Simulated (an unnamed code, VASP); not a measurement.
# Al3As3H8 (AlAs wire along [110], 6 atoms a period, H-terminated): VASP beside the unnamed code

Aim: how closely do two programs agree when they are given the same cell, functional and k mesh? Of the first pair: The structure shown is the start of the unnamed-code relaxation below; VASP solves that cell, so the two are compared at the walk's first step.

Method: plane waves, with VASP 6.6.1 beside it; PBE, in the unnamed code.

## Step 1: Starting point

The cell holds 14 atoms: 8 H, 3 Al and 3 As. Cell: a = 12.899 Å, b = 13.416 Å, c = 4.052 Å, α = 90.0°, β = 90.0°, γ = 90.0°. Vacuum lies along a and b. The structure's axis is c.

## Step 2: unnamed code: relaxation, PBE

The unnamed code runs on its PAW soft_1 files.

The two programs are compared at the cell with which this relaxation starts, whose forces are those of its first step.

The input, input.yaml:

```yaml
crystal:
  lattice:
    - [12.899, 0.0, 0.0]
    - [0.0, 13.416, 0.0]
    - [0.0, 0.0, 4.0517218562]
  atoms:
    - { symbol: H, position: [0.373746259, 0.253428742, 0.0] }
    - { symbol: Al, position: [0.444018367, 0.348978804, 0.0] }
    - { symbol: H, position: [0.736400716, 0.499982153, 0.183616083] }
    - { symbol: H, position: [0.263586325, 0.499982153, 0.312353549] }
    - { symbol: As, position: [0.555073488, 0.650985502, 0.5] }
    - { symbol: As, position: [0.555073488, 0.348978804, 0.5] }
    - { symbol: H, position: [0.62445041, 0.745318365, 0.5] }
    - { symbol: H, position: [0.62445041, 0.25464594, 0.5] }
    - { symbol: Al, position: [0.666128608, 0.499982153, 0.5] }
    - { symbol: H, position: [0.263586325, 0.499982153, 0.687646451] }
    - { symbol: H, position: [0.736400716, 0.499982153, 0.816383917] }
    - { symbol: As, position: [0.332963247, 0.499982153, 0.0] }
    - { symbol: H, position: [0.373746259, 0.746535564, 0.0] }
    - { symbol: Al, position: [0.444018367, 0.650985502, 0.0] }
kpoints:
  mp_grid: { grid: [1, 1, 20] }
scf:
  occupations: { method: fermi_dirac, width: 0.05 }
hamiltonian:
  xc: pbe
  pseudopotentials: { kind: paw, paw: { folder: soft_1 } }
relax:
  cell: { fix: [a, b, alpha, beta, gamma] }
  max_steps: 45
  f_tol: 0.03
```

Started as:

```
$ dft run input.yaml --threads 4 --pin off --max-ram 16384MiB --backend cpu --events-out ev --progress --plain --runs-dir out
```

Numbers of over 12 decimals in the logs are rounded to 6 here.

The program printed:

```text
Engine: dft, x86_64-unknown-linux-gnu
Pseudopotentials: kind: paw
Pseudopotential: H, paw, valence charge 1, recommended cutoff 420 eV (normal), soft_1/H.paw
Pseudopotential: Al, paw, valence charge 3, recommended cutoff 420 eV (normal), soft_1/Al.paw
Pseudopotential: As, paw, valence charge 15, recommended cutoff 420 eV (normal), soft_1/As.paw
Functional definition: PBE
  parameter kappa = 0.804
  parameter beta = 0.066725
  exchange = pbe_x(kappa = kappa, mu = beta*pi^2/3)
  correlation = pbe_c(beta = beta)
Crystal: 14 atoms, lattice volume = 701.163 Å³
Basis set: ecut = 420 eV, 13731 PW (Γ), exchange–correlation on 180×180×60 points (8 copies of the dense FFT grid, shifted against one another)
Bands: 45, of which v1, the nominal top of the filled ones, is band 31 counted from 1 (30 counted from 0)
Symmetry: 4 space group operations
Space group: Pmm2 (ITA 25), of the structure as read, at distance tolerance 8.9e-5 Å
k-points: 11 of 20
Non-local potential: H, projectors of the file, l = 0: 2, l = 1: 1
Non-local potential: Al, projectors of the file, l = 0: 2, l = 1: 2, l = 2: 1
Non-local potential: As, projectors of the file, l = 0: 2, l = 1: 2, l = 2: 3, l = 3: 1
PAW form: soft (Blöchl's): semilocal exchange-correlation on the pseudo side does not see the compensation charge
PAW one-centre angular grid: H, 110 points (default); XC on 64 Gauss nodes
PAW one-centre angular grid: Al, 110 points (default); XC on 64 Gauss nodes
PAW one-centre angular grid: As, 590 points (default); XC on 64 Gauss nodes
Initial density: superposition of atomic densities (neutral atoms: chi_scale 0, normalization atom)
Initial wavefunctions: pseudopotential atomic-orbital guess
Functional: x = pbe(κ = 0.804, μ = 0.219515), c = pbe(β = 0.066725)
SCF iter   1: F=—  HF=-16310.046396 eV  |F-HF|=—  |Δ(HF+E_count)|=         —  Δρ=3.61e-2  dr2=1.05e1  ethr=3.10e-3  ⟨swp⟩=7.5  Hψ=2420  notcnv=0  defer=7
preconditioner: auto → Resta (q_TF=auto, 1.821 Å⁻¹)  ε∞=1.7  [insulator: Δε(μ)=2.685 eV  Ē_g=9.835 eV  σ=0.050 eV  W_gap=1.00  n_scr=66 (ndim 8)  ℏωp=7.9 eV  f_vac=0.597  D(μ)=0.00/eV (n_scr^D=0)  ε∞_Penn≈1.7  vacuum switching on, ρ_ref=7.0e-3 e/Å³]
SCF iter   2: F=—  HF=-16306.819863 eV  |F-HF|=—  |Δ(HF+E_count)|=    3.23e0  Δρ=1.42e-2  dr2=1.68e0  ethr=3.10e-3  ⟨swp⟩=3.5  Hψ=860  notcnv=0  defer=86
preconditioner: auto → LDOS  [insulator: Δε(μ)=0.135 eV  Ē_g=8.943 eV  σ=0.050 eV  W_gap=0.59  n_scr=66 (ndim 8)  ℏωp=7.7 eV  f_vac=0.618  D(μ)=0.97/eV (n_scr^D=4)  ε∞_Penn≈1.7  β→1.0]
SCF iter   3: F=—  HF=-16306.614911 eV  |F-HF|=—  |Δ(HF+E_count)|=   2.05e-1  Δρ=9.24e-3  dr2=2.03e0  ethr=2.71e-3  ⟨swp⟩=3.1  Hψ=822  notcnv=0  defer=88
SCF iter   4: F=—  HF=-16306.340593 eV  |F-HF|=—  |Δ(HF+E_count)|=   2.74e-1  Δρ=3.03e-3  dr2=1.11e-1  ethr=2.71e-3  ⟨swp⟩=2.4  Hψ=501  notcnv=0  defer=88
SCF iter   5: F=—  HF=-16306.322141 eV  |F-HF|=—  |Δ(HF+E_count)|=   1.85e-2  Δρ=9.59e-4  dr2=1.61e-2  ethr=1.79e-4  ⟨swp⟩=3.3  Hψ=808  notcnv=0  defer=83
SCF iter   6: F=—  HF=-16306.321441 eV  |F-HF|=—  |Δ(HF+E_count)|=   7.00e-4  Δρ=4.49e-4  dr2=2.66e-3  ethr=2.60e-5  ⟨swp⟩=2.0  Hψ=535  notcnv=0  defer=83
SCF iter   7: F=—  HF=-16306.321391 eV  |F-HF|=—  |Δ(HF+E_count)|=   5.07e-5  Δρ=2.09e-4  dr2=8.09e-4  ethr=4.28e-6  ⟨swp⟩=2.0  Hψ=573  notcnv=0  defer=83
SCF iter   8: F=—  HF=-16306.321290 eV  |F-HF|=—  |Δ(HF+E_count)|=   1.01e-4  Δρ=8.72e-5  dr2=1.35e-4  ethr=1.30e-6  ⟨swp⟩=2.5  Hψ=716  notcnv=0  defer=83
SCF iter   9: F=—  HF=-16306.321281 eV  |F-HF|=—  |Δ(HF+E_count)|=   8.73e-6  Δρ=3.12e-5  dr2=1.48e-5  ethr=2.18e-7  ⟨swp⟩=2.0  Hψ=658  notcnv=0  defer=83
SCF iter  10: F=—  HF=-16306.321252 eV  |F-HF|=—  |Δ(HF+E_count)|=   2.90e-5  Δρ=7.92e-6  dr2=7.00e-7  ethr=2.39e-8  ⟨swp⟩=2.0  Hψ=640  notcnv=0  defer=83
SCF iter  11: F=-16306.321252 eV  HF=-16306.321252 eV  |F-HF|=3.74e-8  |Δ(HF+E_count)|=   2.30e-7  Δρ=2.41e-6  dr2=7.59e-8  ethr=1.61e-10  ⟨swp⟩=3.2  Hψ=1795  notcnv=0
SCF 1 converged in 11 iterations: F = -16306.321252 eV  dr2 = 7.59e-8
  greatest PAW one-centre occupation: 0.999 electrons in one spin orbital (limit 2), on the As atom at site 11 (counted from 0), in its partial waves of l = 2
relax step   1: F+E_penalty+E_count = -16306.32125213 eV  Δ(F+E_penalty+E_count) = +0.000e0 eV  max|allowed force component| = 1.053e0 eV/Å  Δτ_max = 0.0000 Å  P = +0.581 GPa  Ω = 701.163 Å³  fix = [a, b, alpha, beta, gamma]  reactions: a +0.193, b +0.243 GPa  (11 SCF iters, dr2 threshold 1.00e-7 eV, accepted)
[...]
relax step   5: F+E_penalty+E_count = -16307.28367663 eV  Δ(F+E_penalty+E_count) = -3.708e-3 eV  max|allowed force component| = 3.991e-2 eV/Å  Δτ_max = 0.0323 Å  P = +0.006 GPa  Ω = 748.437 Å³  energy of the carried Pulay correction = -6.093e-3 eV  fix = [a, b, alpha, beta, gamma]  reactions: a -0.002, b +0.022 GPa  (5 SCF iters, dr2 threshold 9.81e-7 eV, accepted)
[...]
relax step   6: F+E_penalty+E_count = -16307.28408495 eV  Δ(F+E_penalty+E_count) = -4.083e-4 eV  max|allowed force component| = 3.384e-3 eV/Å  Δτ_max = 0.0087 Å  P = -0.006 GPa  Ω = 749.436 Å³  energy of the carried Pulay correction = -6.218e-3 eV  fix = [a, b, alpha, beta, gamma]  reactions: a -0.014, b +0.004 GPa  (5 SCF iters, dr2 threshold 9.96e-8 eV, accepted)
[...]
relax step   7: F+E_penalty+E_count = -16307.29397329 eV  Δ(F+E_penalty+E_count) = -9.888e-3 eV  max|allowed force component| = 5.775e-3 eV/Å  Δτ_max = 0.0000 Å  P = +0.006 GPa  Ω = 749.436 Å³  fix = [a, b, alpha, beta, gamma]  reactions: a -0.010, b +0.010 GPa  stress off target by 1.85e-2 GPa on what of the cell is left free  SCF on the basis re-selected at this cell (its energy is not comparable with the rows above)  (7 SCF iters)
basis re-selected at this cell: Δ(F+E_penalty+E_count) = -9.888e-3 eV, ΔP = +0.012 GPa vs the last step (what re-selecting the basis moved, of the pressure what is left beyond the Pulay correction that the steps carried, after the strain that the cell walked since its last selection, with what the two solves' SCF thresholds leave and, on support functions, any second-order correction that the steps lacked; it is no m [...]
SCF converged after 7 iterations
Free energy (F): -16307.293973 eV
Harris-Foulkes:  -16307.293973 eV  (|F-HF|=3.39e-9)
Internal energy: -16307.293973 eV  (E = F + TS)
E sigma→0 (E₀):  -16307.293973 eV
Entropy (-TS):   -0.000000 eV (-0.000 meV/atom)
Fermi energy:    -1.686576 eV
--- Per-component energies (eV) ---
  E_band       = -1375.194576
  E_kinetic    = 460.747190
  E_local      = -18645.932950  (includes V_loc(G=0)·N_el)
  E_nonlocal   = -1142.988968
  E_hartree    = 9350.944734
  E_xc         = -390.640726
  E_vxc        = -393.747914  (∫ρ·V_xc dr)
  E_paw        = -7454.589634  (= ΣΔE_a)
  E_vpaw       = -355.153843  (= ΣTr[D̂ρ^β])
  E_aug_tail   = -0.007541  (compensation charges beyond the density's cutoff)
  E_ewald      = 1515.173921
  E_smearing   = -0.000000  (= −TS)
  E_closure    = 0.000000  (closes the sum)
  Σ components = -16307.293973   (vs F -16307.293973, Δ=0.00e0)
--- Forces (eV/Å), atoms counted from 1 ---
  atom   1  H     -0.00222867     0.00021946     0.00000000
  atom   2  Al     0.00309731    -0.00192717     0.00000000
  atom   3  H     -0.00124388     0.00000000     0.00124971
  atom   4  H      0.00229953    -0.00000000    -0.00429757
  atom   5  As    -0.00168273     0.00403581     0.00000000
  atom   6  As    -0.00168273    -0.00403581     0.00000000
  atom   7  H      0.00219677    -0.00065185     0.00000000
  atom   8  H      0.00219677     0.00065185     0.00000000
  atom   9  Al     0.00089770    -0.00000000     0.00000000
  atom  10  H      0.00229953    -0.00000000     0.00429757
  atom  11  H     -0.00124388     0.00000000    -0.00124971
  atom  12  As    -0.00577479     0.00000000     0.00000000
  atom  13  H     -0.00222867    -0.00021946     0.00000000
  atom  14  Al     0.00309731     0.00192717     0.00000000
  max |Σ_I F_I| component: 4.55e-7 eV/Å
--- Stress (GPa, compression-positive) ---
       -0.009731       0.000000       0.000000
        0.000000       0.009504       0.000000
        0.000000       0.000000       0.018482
  P = ⅓ Tr σ = 0.0061 GPa (0.061 kbar)
--- Relaxed structure (6 steps of the walk, 6 accepted, 1 SCFs on fresh bases) ---
  F+E_penalty+E_count = -16307.29397329 eV   max|allowed force component| = 5.775e-3 eV/Å   (the final SCF, on the basis selected at the relaxed cell)
  cell:  # Å, volume = 749.4360 Å³
    - [12.899, 0.0, 0.0]
    - [0.0, 13.416, 0.0]
    - [0.0, 0.0, 4.330674]
  atoms:
    - { symbol: H, position: [0.368239, 0.241781, 0] }
    - { symbol: Al, position: [0.445212, 0.334371, 0] }
    - { symbol: H, position: [0.740304, 0.499982, 0.190109] }
    - { symbol: H, position: [0.271444, 0.499982, 0.260320] }
    - { symbol: As, position: [0.545747, 0.641515, 0.500000] }
    - { symbol: As, position: [0.545747, 0.358449, 0.500000] }
    - { symbol: H, position: [0.611879, 0.735629, 0.500000] }
    - { symbol: H, position: [0.611879, 0.264335, 0.500000] }
    - { symbol: Al, position: [0.677748, 0.499982, 0.500000] }
    - { symbol: H, position: [0.271444, 0.499982, 0.739680] }
    - { symbol: H, position: [0.740304, 0.499982, 0.809891] }
    - { symbol: As, position: [0.350243, 0.499982, 0] }
    - { symbol: H, position: [0.368239, 0.758184, 0] }
    - { symbol: Al, position: [0.445212, 0.665594, 0] }
```

The job ended after 37 s (4 threads of Intel Xeon Platinum 8488C (Sapphire Rapids), shared host; peak memory 1.2 GiB).

(Part 1 of 2 ends here.)

[Lines on the potential files, build, host, timing and source positions are cut from VASP's logs without a mark.]

[Logs are printed without paths, hosts, clocks, repeated set-up lines and the standing remarks that a program may print on its own settings, such as how far it seeks lower states.]

[Hosts, paths, dates, database ids (printed as entryN), source tags and the programs' standing remarks are cut or masked in the printed files.]

[VASP runs that did not converge can be left out without a line of their own.]
